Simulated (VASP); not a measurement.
These are PBEsol GGA, VASP's PBE PAW potentials (set 64) (plane waves; VASP) values and carry that method's errors.

A VASP calculation is set up with these files.

### KPOINTS_OPT
```
k-points along high-symmetry lines
15
Line-mode
Reciprocal
  0.000000   0.000000   0.000000 ! GAMMA
  0.500000   0.500000   0.000000 ! S

  0.000000   0.000000   0.000000 ! GAMMA
  0.000000   0.000000   0.500000 ! Z

  0.000000   0.000000   0.000000 ! GAMMA
  0.500000   0.000000   0.000000 ! X

  0.000000   0.000000   0.000000 ! GAMMA
  0.000000   0.500000   0.000000 ! Y

  0.000000   0.000000   0.000000 ! GAMMA
  0.500000   0.000000   0.500000 ! U

  0.000000   0.000000   0.000000 ! GAMMA
  0.000000   0.500000   0.500000 ! T

  0.500000   0.500000   0.000000 ! S
  0.500000   0.500000   0.500000 ! R

  0.000000   0.000000   0.500000 ! Z
  0.500000   0.500000   0.500000 ! R
```

**POSCAR**
```
C
7.1124830
  0.4999999783   0.0000000000   0.0000000000
  0.0000000000   0.3536271902   0.0000000000
  0.0000000000   0.0000000000   0.3533578508
C
4
Cartesian
  0.4999815200   0.0000000000   0.0000000000
  0.1250184529   0.0000000000   0.1766789254
  0.2499815308   0.1768135951   0.1766789254
  0.3750184420   0.1768135951   0.0000000000
```

**KPOINTS**
```
kpoints
0
G
 6 9 9
0 0 0
```

### INCAR
```
! general
SYSTEM = C
PREC   = Accurate
ENCUT  = 520   ! plane-wave cut-off (eV)
LREAL  = .FALSE.   ! projection in real space or not
LASPH  = .TRUE.   ! aspherical one-centre terms

! electronic loop
EDIFF  = 1E-6   ! SCF stop (eV)
NELM   = 100   ! most electronic steps
ALGO   = Normal   ! blocked Davidson

! smearing
ISMEAR = 0   ! Gaussian
SIGMA  = 0.05   ! width (eV)

! functional
GGA    = PS   ! PBEsol

! ions
ISIF   = 2

! output
LWAVE  = .TRUE.
LCHARG = .FALSE.
LORBIT = 11   ! lm-projected
```

POTCAR, in this order: C (PBE.64 set). Program: vasp_std.

The resulting files:

OSZICAR:
```
       N       E                     dE             d eps       ncg     rms          rms(c)
DAV:   1     0.283877310439E+02    0.28388E+02   -0.88780E+03  2408   0.132E+03
DAV:   2    -0.376504994086E+02   -0.66038E+02   -0.61250E+02  3476   0.213E+02
DAV:   3    -0.398424922315E+02   -0.21920E+01   -0.21804E+01  3120   0.371E+01
DAV:   4    -0.398613675144E+02   -0.18875E-01   -0.18853E-01  2976   0.383E+00
DAV:   5    -0.398617082770E+02   -0.34076E-03   -0.34061E-03  3044   0.450E-01    0.801E+00
DAV:   6    -0.388507127498E+02    0.10110E+01   -0.66651E-01  2608   0.648E+00    0.473E+00
DAV:   7    -0.384986009891E+02    0.35211E+00   -0.76264E-01  2760   0.708E+00    0.983E-01
DAV:   8    -0.384993538794E+02   -0.75289E-03   -0.13778E-02  2948   0.992E-01    0.362E-02
DAV:   9    -0.384993913864E+02   -0.37507E-04   -0.11319E-04  2888   0.103E-01    0.232E-02
DAV:  10    -0.384994081056E+02   -0.16719E-04   -0.11809E-05  2876   0.362E-02    0.301E-03
DAV:  11    -0.384994077790E+02    0.32656E-06   -0.43616E-07  2080   0.562E-03
   1 F= -.38499408E+02 E0= -.38499408E+02  d E =-.113303E-12
       N       E                     dE             ncg
       N       E                     dE             ncg
```

OUTCAR:
```
------------------------ aborting loop because EDIFF is reached ----------------------------------------
  FORCE on cell =-STRESS in cart. coord.  units (eV):
  Direction    XX          YY          ZZ          XY          YZ          ZX
  --------------------------------------------------------------------------------------
  Total        0.0305620     -0.0049854      0.1149571      0.0000000      0.0000000      0.0000000
  in kB        2.1782038     -0.3553142      8.1931750      0.0000000      0.0000000      0.0000000
  external PRESSURE =       3.3386882 kB  Pullay stress =       0.0000000 kB
  volume of cell :       22.48
      direct lattice vectors                 reciprocal lattice vectors
     3.556241346  0.000000000  0.000000000     0.281195763  0.000000000  0.000000000
     0.000000000  2.515167379  0.000000000     0.000000000  0.397587854  0.000000000
     0.000000000  0.000000000  2.513251706     0.000000000  0.000000000  0.397890907
 POSITION                                       TOTAL-FORCE (eV/Angst)
 -----------------------------------------------------------------------------------
      3.55611      0.00000      0.00000         0.006841     -0.000000      0.000000
      0.88919      0.00000      1.25663        -0.006841      0.000000      0.000000
      1.77799      1.25758      1.25663         0.006841     -0.000000      0.000000
      2.66731      1.25758      0.00000        -0.006841      0.000000      0.000000
 -----------------------------------------------------------------------------------
    total drift:                                0.000000      0.000000     -0.000000
  FREE ENERGIE OF THE ION-ELECTRON SYSTEM (eV)
  ---------------------------------------------------
  free  energy   TOTEN  =       -38.4994077790 eV

  energy  without entropy=      -38.4994077790  energy(sigma->0) =      -38.49940778

 total charge

# of ion       s       p       d       tot
------------------------------------------
    1        0.825   1.752   0.000   2.577
    2        0.825   1.752   0.000   2.577
    3        0.825   1.752   0.000   2.577
    4        0.825   1.752   0.000   2.577
--------------------------------------------------
tot          3.301   7.008   0.000  10.309
```
(Selected blocks of OUTCAR.)

The compound is C in the diamond structure. This bulk cell, without vacuum, stands for a (110) film at a nominal in-plane strain of 0 % along both axes. Its shape is slightly off cubic, so small forces and an uneven stress remain, which ideal cubic diamond would not show.
